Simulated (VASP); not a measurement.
An input for the unnamed code (written as the equivalent of a VASP run, and not itself run):

Unnamed-code input:
```yaml
crystal:
  lattice:
    - [2.1363693, -5.9827376, 0.0000000]
    - [2.1363693, 5.9827376, 0.0000000]
    - [0.0000000, 0.0000000, 4.2545838]
  atoms:
    - { symbol: Sn, position: [0.1275447, 0.8724553, 0.2500000] }
    - { symbol: Sn, position: [0.8724553, 0.1275447, 0.7500000] }
    - { symbol: Se, position: [0.3536866, 0.6463134, 0.2500000] }
    - { symbol: Se, position: [0.6463134, 0.3536866, 0.7500000] }
kpoints:
  mp_grid: { grid: [5, 5, 5] }
hamiltonian:
  xc: r2scan
  pseudopotentials: { kind: paw }
scf:
  occupations: { method: gaussian, width: 0.05 }
  max_iter: 100
relax:
  max_steps: 60
  f_tol: 0.02
  cell: {}
output: { forces: true, stress: true, eigenvalues: true }
```

**Question.** Write the VASP files for the same calculation (r2SCAN).

**Answer.** This is not unique; one that fits is 
**POSCAR**
```
SnSe
1
    2.1363693324    -5.9827375736     0.0000000000
    2.1363693324     5.9827375736    -0.0000000000
    0.0000000000    -0.0000000000     4.2545838236
Sn Se
2 2
Direct
  0.1275447109   0.8724552891   0.2500000000
  0.8724552891   0.1275447109   0.7500000000
  0.3536866420   0.6463133580   0.2500000000
  0.6463133580   0.3536866420   0.7500000000
```

**KPOINTS**
```
Automatic mesh
0
Gamma
5 5 5
0 0 0
```

**INCAR**
```
! general
SYSTEM =SnSe
PREC   =Accurate
ENCUT  =400
LREAL  =.FALSE.
LASPH  =.TRUE.

! electronic loop
EDIFF  =1E-6
NELM   =100
ALGO   =Normal
LMAXMIX=4
LMIXTAU=.TRUE.

! smearing
ISMEAR =0
SIGMA  =0.05

! functional
METAGGA=R2SCAN

! ions
IBRION =2
NSW    =60
ISIF   =3
EDIFFG =-0.02

! output
LWAVE  =.FALSE.
LCHARG =.FALSE.
```

POTCAR, in this order: Sn_d Se (PBE.64 set). Program: vasp_std.

What does not carry over: each code has its own PAW files, so the cut-off isn't converted (ENCUT is set for VASP's; basis.ecutwfc is left out, and the unnamed code then takes the one that its files recommend); the unnamed code stops its SCF on the density residual and VASP on the energy change (EDIFF).

The structure comes from a computed database's SnSe entry (Cmcm); how it stands against other phases isn't given here. This run relaxes it. Symmetry was kept, so distortions that lower it aren't found. The start is the result of an earlier pass.
